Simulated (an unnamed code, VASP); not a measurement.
# Cross-check of ZnGeSb2 (CuAu-ordered zincblende type (invented)) between VASP and the unnamed code

Aim: how closely do two programs agree when they are given the same cell, functional and k mesh? The cell is generated by rule, not measured, and may not be a known phase. The cell is taken from a series of runs on this material, whose earlier steps may have relaxed, scaled, displaced or heated it; both programs get it as it stands.

Main program and level: unnamed code; plane waves, with VASP 6.6.1 beside it; LDA.

## Step 1: The starting structure

The structure is tetragonal, space group P-4m2 (No. 115). The conventional cell has a = 4.282 Å, b = 4.282 Å, c = 5.970 Å, α = 90.00°, β = 90.00°, γ = 90.00°. Nearest to Zn lie 4 Sb at 2.57 Å. Nearest to Ge lie 4 Sb at 2.66 Å. Nearest to Sb lie 2 Zn at 2.57 Å and 2 Ge at 2.66 Å. Farther neighbours are not listed.

## Step 2: unnamed code: relaxation of cell and atoms, LDA

The unnamed code runs on its default PAW (the set named soft_2) files.

The relaxed volume is the usual yardstick between codes: in a stiff, nearly cubic crystal its relative difference is about their pressure difference at one cell divided by the bulk modulus.

input.yaml

```yaml
crystal:
  lattice:
    - [4.2824601465, 0.0, 0.0]
    - [0.0, 4.2824601465, 0.0]
    - [0.0, 0.0, 5.9703664865]
  atoms:
    - { symbol: Zn, position: [0.0, 0.0, 0.0] }
    - { symbol: Ge, position: [0.5, 0.5, 0.5] }
    - { symbol: Sb, position: [0.0, 0.5, 0.236581735] }
    - { symbol: Sb, position: [0.5, 0.0, 0.763418265] }
kpoints:
  mp_grid: { grid: [10, 10, 8] }
hamiltonian:
  xc: lda
scf:
  occupations: { method: gaussian, width: 0.1 }
output:
  forces: true
  stress: true
  eigenvalues: true
relax:
  adjacent_minimum: "off"
  f_tol: 0.005
  max_steps: 80
  cell: { stress_tol: 0.05 }
```

Command:

```bash
dft run input.yaml --threads 2 --pin off --max-ram 5120MiB --backend cpu --events-out ev --progress --plain --runs-dir out
```

Numbers of over 12 decimals in the logs are rounded to 6 here.

The program printed:

```text
Engine: dft, aarch64-unknown-linux-gnu
Pseudopotentials: kind: paw
Pseudopotential: Zn, paw, valence charge 12, recommended cutoff 420 eV (normal), Zn.paw
Pseudopotential: Ge, paw, valence charge 14, recommended cutoff 420 eV (normal), Ge.paw
Pseudopotential: Sb, paw, valence charge 15, recommended cutoff 420 eV (normal), Sb.paw
Functional definition: SPW92
  exchange = slater_x
  correlation = pw_c
Crystal: 4 atoms, lattice volume = 109.493 Å³
Basis set: ecut = 420 eV, 2131 PW (Γ)
Bands: 34, of which v1, the nominal top of the filled ones, is band 28 counted from 1 (27 counted from 0)
Symmetry: 8 space group operations
Space group: P-4m2 (ITA 115), of the structure as read, at distance tolerance 4.8e-5 Å
k-points: 105 of 800 (time reversal used)
Non-local potential: Zn, projectors of the file, l = 0: 2, l = 1: 2, l = 2: 3, l = 3: 1
Non-local potential: Ge, projectors of the file, l = 0: 2, l = 1: 2, l = 2: 3, l = 3: 1
Non-local potential: Sb, projectors of the file, l = 0: 2, l = 1: 2, l = 2: 2, l = 3: 2
PAW form: soft (Blöchl's): semilocal exchange-correlation on the pseudo side does not see the compensation charge
PAW frozen core: Zn, regenerated for the run's functional, and the local potential with it (the file was generated under x = pbe(κ = 0.804, μ = 0.219515), c = pbe(β = 0.066725))
PAW frozen core: Ge, regenerated for the run's functional, and the local potential with it (the file was generated under x = pbe(κ = 0.804, μ = 0.219515), c = pbe(β = 0.066725))
PAW frozen core: Sb, regenerated for the run's functional, and the local potential with it (the file was generated under x = pbe(κ = 0.804, μ = 0.219515), c = pbe(β = 0.066725))
PAW one-centre angular grid: Zn, 590 points (default); XC on 64 Gauss nodes
PAW one-centre angular grid: Ge, 590 points (default); XC on 64 Gauss nodes
PAW one-centre angular grid: Sb, 590 points (default); XC on 64 Gauss nodes
Initial density: superposition of atomic densities (neutral atoms: chi_scale 0, normalization atom), corrected by the library's trained network
Initial wavefunctions: pseudopotential atomic-orbital guess
Functional: x = slater, c = lda
SCF iter   1: F=—  HF=-20133.459325 eV  |F-HF|=—  |Δ(HF+E_count)|=         —  Δρ=5.82e-3  dr2=2.05e-2  ethr=1.77e-3  ⟨swp⟩=6.7  Hψ=16088  notcnv=0
preconditioner: auto → Kerker (q_TF=auto, 2.440 Å⁻¹)  [metal: Δε(μ)=0.025 eV  Ē_g=9.277 eV  σ=0.100 eV  W_gap=0.14  n_scr=28 (ndim 8)  ℏωp=18.1 eV  f_vac=0.072  D(μ)=0.51/eV (n_scr^D=0)]
SCF iter   2: F=—  HF=-20133.453212 eV  |F-HF|=—  |Δ(HF+E_count)|=   6.11e-3  Δρ=2.94e-3  dr2=8.52e-3  ethr=3.67e-5  ⟨swp⟩=2.8  Hψ=6871  notcnv=0
SCF iter   3: F=—  HF=-20133.452019 eV  |F-HF|=—  |Δ(HF+E_count)|=   1.19e-3  Δρ=1.67e-3  dr2=2.29e-3  ethr=1.52e-5  ⟨swp⟩=2.8  Hψ=5951  notcnv=0
SCF iter   4: F=—  HF=-20133.451134 eV  |F-HF|=—  |Δ(HF+E_count)|=   8.85e-4  Δρ=4.36e-4  dr2=5.55e-4  ethr=4.09e-6  ⟨swp⟩=2.0  Hψ=4293  notcnv=0
SCF iter   5: F=—  HF=-20133.451047 eV  |F-HF|=—  |Δ(HF+E_count)|=   8.64e-5  Δρ=1.87e-4  dr2=9.81e-5  ethr=9.92e-7  ⟨swp⟩=3.0  Hψ=6395  notcnv=0
SCF iter   6: F=—  HF=-20133.451017 eV  |F-HF|=—  |Δ(HF+E_count)|=   3.03e-5  Δρ=9.28e-5  dr2=2.12e-5  ethr=1.75e-7  ⟨swp⟩=2.0  Hψ=5323  notcnv=0
SCF iter   7: F=—  HF=-20133.451015 eV  |F-HF|=—  |Δ(HF+E_count)|=   1.55e-6  Δρ=5.22e-5  dr2=2.40e-6  ethr=3.79e-8  ⟨swp⟩=2.1  Hψ=6016  notcnv=0
SCF iter   8: F=—  HF=-20133.451014 eV  |F-HF|=—  |Δ(HF+E_count)|=   8.90e-7  Δρ=1.45e-5  dr2=3.80e-7  ethr=4.29e-9  ⟨swp⟩=2.0  Hψ=6374  notcnv=0
SCF iter   9: F=-20133.451014 eV  HF=-20133.451014 eV  |F-HF|=7.41e-9  |Δ(HF+E_count)|=   2.97e-8  Δρ=4.77e-6  dr2=3.86e-8  ethr=1.79e-10  ⟨swp⟩=9.4  Hψ=14496  notcnv=0
SCF 1 converged in 9 iterations: F = -20133.451014 eV  dr2 = 3.86e-8
  greatest PAW one-centre occupation: 0.998 electrons in one spin orbital (limit 2), on the Ge atom at site 1 (counted from 0), in its partial waves of l = 2
relax step   1: F+E_penalty+E_count = -20133.45101435 eV  Δ(F+E_penalty+E_count) = +0.000e0 eV  max|allowed force component| = 1.619e-2 eV/Å  Δτ_max = 0.0000 Å  P = -0.274 GPa  Ω = 109.493 Å³  (9 SCF iters, dr2 threshold 1.00e-7 eV, accepted)
[...]
relax step   2: F+E_penalty+E_count = -20133.45196338 eV  Δ(F+E_penalty+E_count) = -9.490e-4 eV  max|allowed force component| = 8.960e-3 eV/Å  Δτ_max = 0.0013 Å  P = +0.075 GPa  Ω = 108.812 Å³  energy of the carried Pulay correction = +1.606e-4 eV  (5 SCF iters, dr2 threshold 3.22e-7 eV, accepted)
[...]
relax step   3: F+E_penalty+E_count = -20133.45197548 eV  Δ(F+E_penalty+E_count) = -1.210e-5 eV  max|allowed force component| = 7.972e-4 eV/Å  Δτ_max = 0.0009 Å  P = +0.004 GPa  Ω = 108.952 Å³  energy of the carried Pulay correction = +1.276e-4 eV  (5 SCF iters, dr2 threshold 1.79e-8 eV, accepted)
[...]
relax step   4: F+E_penalty+E_count = -20133.45185623 eV  Δ(F+E_penalty+E_count) = +1.193e-4 eV  max|allowed force component| = 8.201e-4 eV/Å  Δτ_max = 0.0000 Å  P = +0.004 GPa  Ω = 108.952 Å³  stress off target by 1.02e-2 GPa  SCF on the basis re-selected at this cell (its energy is not comparable with the rows above)  (7 SCF iters)
basis re-selected at this cell: Δ(F+E_penalty+E_count) = +1.193e-4 eV, ΔP = +0.000 GPa vs the last step (what re-selecting the basis moved, of the pressure what is left beyond the Pulay correction that the steps carried, after the strain that the cell walked since its last selection, with what the two solves' SCF thresholds leave and, on support functions, any second-order correction that the steps lacked; it is no measure of the basis error at this ecutwfc). The dense FFT grid was sized anew with the basis: this SCF ran on 30×30×45 points, the steps before it on 30×30×40, so part of this shift can come from that change (see relax.cell in the input reference). [rest of the remark cut]
SCF converged after 7 iterations
Free energy (F): -20133.451856 eV
Harris-Foulkes:  -20133.451856 eV  (|F-HF|=3.64e-12)
Internal energy: -20133.449393 eV  (E = F + TS)
E sigma→0 (E₀):  -20133.450625 eV
Entropy (-TS):   -0.002463 eV (-0.616 meV/atom)
Fermi energy:    7.937710 eV
--- Per-component energies (eV) ---
  E_band       = -537.439357
  E_kinetic    = 662.095601
  E_local      = -7952.121195  (includes V_loc(G=0)·N_el)
  E_nonlocal   = 1768.754752
  E_hartree    = 3500.608976
  E_xc         = -487.387499
  E_vxc        = -314.460381  (∫ρ·V_xc dr)
  E_paw        = -12549.090787  (= ΣΔE_a)
  E_vpaw       = -1702.926046  (= ΣTr[D̂ρ^β])
  E_aug_tail   = -0.000085  (compensation charges beyond the density's cutoff)
  E_ewald      = -5080.892271
  E_core_change = 4.583115  (= ΣΔE_core)
  E_smearing   = -0.002463  (= −TS)
  E_closure    = -0.000000  (closes the sum)
  Σ components = -20133.451856   (vs F -20133.451856, Δ=0.00e0)
--- Forces (eV/Å), atoms counted from 1 ---
  atom   1  Zn    -0.00000000     0.00000000     0.00000000
  atom   2  Ge     0.00000000     0.00000000    -0.00000000
  atom   3  Sb     0.00000000     0.00000000     0.00082009
  atom   4  Sb    -0.00000000     0.00000000    -0.00082009
  max |Σ_I F_I| component: 4.16e-17 eV/Å
--- Stress (GPa, compression-positive) ---
        0.001165       0.000000      -0.000000
        0.000000       0.001165       0.000000
       -0.000000       0.000000       0.010237
  P = ⅓ Tr σ = 0.0042 GPa (0.042 kbar)
--- Band table (eV; the first three rows and the last of 105) ---
  k-point 0: bands = [... 24 lower, 5.0388, 7.3933, 7.8784, 8.1876, 8.1876, 8.9471, 9.7968, 10.4977, ... 2 higher]
  k-point 1: bands = [... 24 lower, 5.0951, 6.8125, 7.9350, 7.9350, 8.1350, 9.0204, 10.0988, 10.8135, ... 2 higher]
  k-point 2: bands = [... 24 lower, 5.2548, 5.9283, 7.4279, 7.4279, 8.3294, 9.0970, 10.5714, 10.9526, ... 2 higher]
  k-point 104: bands = [... 24 lower, 3.8568, 4.5614, 4.5614, 5.1174, 10.5454, 11.7767, 11.7767, 11.8697, ... 2 higher]
--- Relaxed structure (3 steps of the walk, 3 accepted, 1 SCFs on fresh bases) ---
  F+E_penalty+E_count = -20133.45185623 eV   max|allowed force component| = 8.201e-4 eV/Å   (the final SCF, on the basis selected at the relaxed cell)
  cell:  # Å, volume = 108.9518 Å³
    - [4.266684, 0.0, 0]
    - [0.0, 4.266684, 0.0]
    - [0, 0.0, 5.984850]
  atoms:
    - { symbol: Zn, position: [0, 0.0, 0] }
    - { symbol: Ge, position: [0.5, 0.5, 0.500000] }
    - { symbol: Sb, position: [0, 0.5, 0.236511] }
    - { symbol: Sb, position: [0.5, 0.0, 0.763489] }
```

It took 69 s on 2 threads of Arm Neoverse V2, shared host; peak memory 0.58 GiB.

## Step 3: VASP: relaxation of cell and atoms, LDA

The same cell, functional (in two slightly different forms), mesh and smearing now go to VASP, with its own data sets.

Lines of VASP's logs that name or quote its potential files are left out.

INCAR

```
SYSTEM = ZnGeSb2
PREC = Accurate
ENCUT = 500
EDIFF = 1E-07
NELM = 120
ISMEAR = 0
SIGMA = 0.1
LREAL = .FALSE.
ALGO = Normal
GGA = PW92
NBANDS = 24
LORBIT = 11
LWAVE = .FALSE.
LCHARG = .FALSE.
ISIF = 3
IBRION = 2
NSW = 80
EDIFFG = -0.005
LASPH = .TRUE.
GGA_COMPAT = .FALSE.
NELMIN = 4
KPAR = 2
```

POSCAR

```
ZnGeSb2
1.0
    4.2824600000      0.0000000000      0.0000000000
    0.0000000000      4.2824600000      0.0000000000
    0.0000000000      0.0000000000      5.9703660000
Zn Ge Sb
1 1 2
Direct
    0.0000000000      0.0000000000      0.0000000000
    0.5000000000      0.5000000000      0.5000000000
    0.0000000000      0.5000000000      0.2365817271
    0.5000000000      0.0000000000      0.7634182728
```

KPOINTS

```
Automatic mesh
0
Gamma
10 10 8
0 0 0
```

PAW data sets: Zn, Ge_d and Sb (LDA family, release 64).

Command:

```bash
mpirun -np 2 vasp_std
```

The program printed:

```text
[banner, memory and clock lines left out]
running    2 mpi-ranks, on    1 nodes
 distrk:  each k-point on    1 cores,    2 groups
 distr:  one band on    1 cores,    1 groups

 POSCAR found type information on POSCAR ZnGeSb
 POSCAR found :  3 types and       4 ions
|                                                                             |
|               ----> ADVICE to this user running VASP <----                  |
|                                                                             |
|     You enforced a specific xc type in the INCAR file but a different       |
|     [... a line on the potential file left out ...]
|     I HOPE YOU KNOW WHAT YOU ARE DOING!                                     |
|                                                                             |

 LDA part: xc-table for (Slater(with rela. corr.)+PW92), standard interpolation
 POSCAR, INCAR and KPOINTS ok, starting setup
 FFT: planning ... GRIDC
 FFT: planning ... GRID_SOFT
 FFT: planning ... GRID
 WAVECAR not read
 entering main loop
       N       E                     dE             d eps       ncg     rms          rms(c)
DAV:   1     0.247922997499E+03    0.24792E+03   -0.16567E+04  5616   0.222E+03
DAV:   2     0.153432107371E+02   -0.23258E+03   -0.22733E+03  5360   0.531E+02
DAV:   3    -0.156922320748E+02   -0.31035E+02   -0.30831E+02  6288   0.137E+02
DAV:   4    -0.168160830595E+02   -0.11239E+01   -0.11235E+01  5624   0.287E+01
DAV:   5    -0.168412238583E+02   -0.25141E-01   -0.25140E-01  6256   0.460E+00    0.547E+00
DAV:   6    -0.165905729536E+02    0.25065E+00   -0.87305E-01  6000   0.183E+01    0.355E+00
DAV:   7    -0.165346227129E+02    0.55950E-01   -0.18849E-01  5944   0.518E+00    0.153E+00
DAV:   8    -0.165238517727E+02    0.10771E-01   -0.35661E-02  6632   0.170E+00    0.171E-01
DAV:   9    -0.165239083187E+02   -0.56546E-04   -0.31461E-03  6072   0.539E-01    0.882E-02
DAV:  10    -0.165239291421E+02   -0.20823E-04   -0.52800E-04  6032   0.256E-01    0.171E-02
DAV:  11    -0.165239264343E+02    0.27078E-05   -0.42549E-05  5872   0.991E-02    0.874E-03
DAV:  12    -0.165239288361E+02   -0.24019E-05   -0.61398E-06  6120   0.215E-02    0.242E-03
DAV:  13    -0.165239287273E+02    0.10886E-06   -0.48580E-07  6056   0.927E-03    0.105E-03
DAV:  14    -0.165239287212E+02    0.60327E-08   -0.12974E-07  3736   0.276E-03
   1 F= -.16523929E+02 E0= -.16522665E+02  d E =-.165239E+02
[... from here on, the cycles between the ionic steps are left out ...]
   2 F= -.16524224E+02 E0= -.16522970E+02  d E =-.295661E-03
   3 F= -.16524256E+02 E0= -.16523005E+02  d E =-.327109E-03
   4 F= -.16524252E+02 E0= -.16523004E+02  d E =-.323778E-03
   5 F= -.16524256E+02 E0= -.16523006E+02  d E =-.327204E-03
   6 F= -.16524359E+02 E0= -.16523115E+02  d E =-.102767E-03
   7 F= -.16524361E+02 E0= -.16523118E+02  d E =-.105059E-03
   8 F= -.16524361E+02 E0= -.16523119E+02  d E =-.105464E-03
   9 F= -.16524377E+02 E0= -.16523138E+02  d E =-.159328E-04
 trial-energy change:   -0.000016  1 .order   -0.000016   -0.000021   -0.000011
 step:   2.2429(harm=  2.2429)  dis= 0.00117  next Energy=   -16.524382 (dE=-0.211E-04)
 bond charge predicted
       N       E                     dE             d eps       ncg     rms          rms(c)
DAV:   1    -0.165244142501E+02   -0.36920E-04   -0.94258E-04  5808   0.260E-01    0.394E-02
DAV:   2    -0.165243946696E+02    0.19580E-04   -0.51459E-05  6016   0.108E-01    0.232E-02
DAV:   3    -0.165243837821E+02    0.10888E-04   -0.10542E-05  6528   0.483E-02    0.566E-03
DAV:   4    -0.165243835654E+02    0.21670E-06   -0.40684E-06  6016   0.205E-02    0.162E-03
DAV:   5    -0.165243835575E+02    0.79108E-08   -0.35889E-07  4720   0.669E-03
  10 F= -.16524384E+02 E0= -.16523147E+02  d E =-.221691E-04
 curvature:  -1.33 expect dE=-0.401E-05 dE for cont linesearch -0.434E-07
 trial: gam= 0.18509 g(F)=  0.210E-06 g(S)=  0.280E-05 ort = 0.853E-06 (trialstep = 0.135E+01)
 search vector abs. value=  0.409E-05
 reached required accuracy - stopping structural energy minimisation
```

Parts of OUTCAR (step 3):

```text
ion  position               nearest neighbor table
   1  0.000  0.000  0.000-   3 2.57   3 2.57   4 2.57   4 2.57
   2  0.500  0.500  0.500-   4 2.66   4 2.66   3 2.66   3 2.66
   3  0.000  0.500  0.237-   1 2.57   1 2.57   2 2.66   2 2.66
   4  0.500  0.000  0.763-   1 2.57   1 2.57   2 2.66   2 2.66

  LATTYP: Found a simple tetragonal cell.
 ALAT       =     4.2824600000
 C/A-ratio  =     1.3941440200

 Subroutine GETGRP returns: Found  8 space group operations
 (whereof  8 operations were pure point group operations)

The static configuration has the point symmetry D_2d.

 Found    105 irreducible k-points:

   k-points           NKPTS =    105   k-points in BZ     NKDIM =    105   number of bands    NBANDS=     24

   dimension x,y,z NGX =    32 NGY =   32 NGZ =   48
   dimension x,y,z NGXF=    64 NGYF=   64 NGZF=   96

   ENCUT  =  500.0 eV  36.75 Ry    6.06 a.u.   7.81  7.81 10.89*2*pi/ulx,y,z

   NELECT =      36.0000    total number of electrons

 k-points in reciprocal lattice and weights: Automatic mesh
   0.00000000  0.00000000  0.00000000       0.001
   0.10000000  0.00000000  0.00000000       0.005
   0.20000000  0.00000000  0.00000000       0.005
   0.30000000  0.00000000  0.00000000       0.005
   0.40000000  0.00000000  0.00000000       0.005
   0.50000000  0.00000000  0.00000000       0.003
   0.10000000  0.10000000  0.00000000       0.005
   0.20000000  0.10000000  0.00000000       0.010
   0.30000000  0.10000000  0.00000000       0.010
[...]
0.50000000  0.40000000  0.50000000       0.005
   0.50000000  0.50000000  0.50000000       0.001

 average (electrostatic) potential at core
       1 -36.0226       2 -75.7584       3 -88.7864       4 -88.7864

 E-fermi :   4.6519

 k-point     1 :       0.0000    0.0000    0.0000
  band No.  band energies     occupation
    ...
     13      -2.4199      2.00000
     14       1.7544      2.00000
     15       1.7544      2.00000
     16       4.1120      2.00000
     17       4.5959      1.57161
     18       4.9003      0.00044
     19       4.9003      0.00044
     20       5.6529      0.00000
     21       6.5207      0.00000
     22       7.1929      0.00000
    ...

 k-point     2 :       0.1000    0.0000    0.0000
  band No.  band energies     occupation
    ...
     13      -2.4281      2.00000
     14       1.4058      2.00000
     15       1.8153      2.00000
     16       3.5996      2.00000
     17       4.3289      2.00000
     18       4.8559      0.00390
     19       4.9705      0.00001
     20       5.9705      0.00000
     21       6.8769      0.00000
     22       7.2563      0.00000
    ...

 k-point     3 :       0.2000    0.0000    0.0000
  band No.  band energies     occupation
    ...
     13      -2.3761      2.00000
     14       0.8699      2.00000
     15       1.9896      2.00000
     16       2.4980      2.00000
     17       3.6132      2.00000
     18       4.7164      0.36107
     19       5.1812      0.00000
     20       6.8080      0.00000
     21       7.4431      0.00000
     22       7.4489      0.00000
    ...

  Total        0.0087761      0.0087761      0.0088393      0.0000000      0.0000000      0.0000000
  in kB        0.1286245      0.1286245      0.1295502      0.0000000      0.0000000      0.0000000
  external PRESSURE =       0.1289330 kB  Pullay stress =       0.0000000 kB

  energy-cutoff  :      500.00
  volume of cell :      109.32
      direct lattice vectors                 reciprocal lattice vectors
     4.271252479  0.000000000 -0.000000000     0.234123364  0.000000000  0.000000000
     0.000000000  4.271252479  0.000000000     0.000000000  0.234123364  0.000000000
    -0.000000000  0.000000000  5.992094313     0.000000000  0.000000000  0.166886559

 POSITION                                       TOTAL-FORCE (eV/Angst)
 -----------------------------------------------------------------------------------
      0.00000      0.00000     -0.00000        -0.000000      0.000000      0.000000
      2.13563      2.13563      2.99605         0.000000     -0.000000      0.000000
     -0.00000      2.13563      1.41617        -0.000000      0.000000      0.001476
      2.13563      0.00000      4.57592         0.000000      0.000000     -0.001476
 -----------------------------------------------------------------------------------
    total drift:                                0.000000      0.000000      0.000000

  FREE ENERGIE OF THE ION-ELECTRON SYSTEM (eV)
  ---------------------------------------------------
  free  energy   TOTEN  =       -16.5243835575 eV

  energy  without entropy=      -16.5219100761  energy(sigma->0) =      -16.52314682

 reached required accuracy - stopping structural energy minimisation

 total charge
# of ion       s       p       d       tot
------------------------------------------
    1        0.623   0.548   9.728  10.900
    2        1.170   1.142  10.015  12.327
    3        1.152   1.320   0.035   2.507
    4        1.152   1.320   0.035   2.507
--------------------------------------------------
tot          4.097   4.330  19.814  28.241

[... 3 further parts left out ...]
```

## Step 4: Comparison

Known differences besides the potentials themselves: the data sets hold 56 valence electrons in the unnamed code (on its default PAW (the set named soft_2) files) and 36 in VASP; the cutoff is 420 eV in the unnamed code and 500 eV in VASP; VASP's log shows a relativistic correction to its local exchange, the unnamed code's none; the unnamed code adds a Pulay correction to the stress that steers its cell, VASP none. Total energies have different zeros and are not compared.

Compared:

```tsv
quantity	unnamed code	VASP	difference
volume (Å³)	108.95	109.32	-0.33 %
edge a after relaxation, in the typed setting (Å)	4.267	4.271	-0.11 %
edge c after relaxation, in the typed setting (Å)	5.985	5.992	-0.12 %
```

## Step 5: Outcome

| Quantity | Value |
| --- | --- |
| difference in volume (relaxation of cell and atoms, LDA) | -0.33 % |

In words: The difference in volume is -0.33 % (relaxation of cell and atoms, LDA), within the 1.2 % picked in this series as the mark of a large difference, as far as the stopping tolerances let one tell. The data sets hold unlike numbers of valence electrons (56 in the unnamed code and 36 in VASP), so part of the differences may come from the potentials. How closely two codes agree says nothing of how well the functional describes the real material.

[Lines on the potential files, build, host, timing and source positions are cut from VASP's logs without a mark.]

[Logs are printed without paths, hosts, clocks, repeated set-up lines and the standing remarks that a program may print on its own settings, such as how far it seeks lower states.]

[Hosts, paths, dates, database ids (printed as entryN), source tags and the programs' standing remarks are cut or masked in the printed files.]

[VASP runs that did not converge can be left out without a line of their own.]
